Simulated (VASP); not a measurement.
Here is the system:

```yaml
crystal:
  lattice:
    - [-2.96312, 2.96312, 1.61388]
    - [2.96312, -2.96312, 1.61388]
    - [2.96312, 2.96312, -1.61388]
  atoms:
    - { symbol: Sn, position: [0.20353, 0.70353, 0.50000] }
    - { symbol: Sn, position: [0.00000, 0.00000, 0.00000] }
```

These are PBE GGA, VASP's PBE PAW potentials (set 64) (plane waves; VASP) values and carry that method's errors. Numerical set-up: 480 eV cut-off, 12×12×12 Γ-centred mesh, first-order Methfessel-Paxton smearing of 0.10 eV, potentials Sn_d.

### Question
Which forces act on the atoms, in eV/Å?

### Answer

```json
[
 {"atom": "Sn1", "Fx": "0.000", "Fy": "0.000", "Fz": "0.054"},
 {"atom": "Sn2", "Fx": "0.000", "Fy": "0.000", "Fz": "-0.054"}
]
```

### Question
Give the stress tensor in GPa (positive for a compressed cell).

### Answer

```
 1.21   0.00   0.00
 0.00  -1.04   0.00
 0.00   0.00  -0.02
```
The pressure is its mean diagonal, 0.05 GPa.

The compound is Sn in the beta structure. This cell was strained or had an atom moved on purpose.
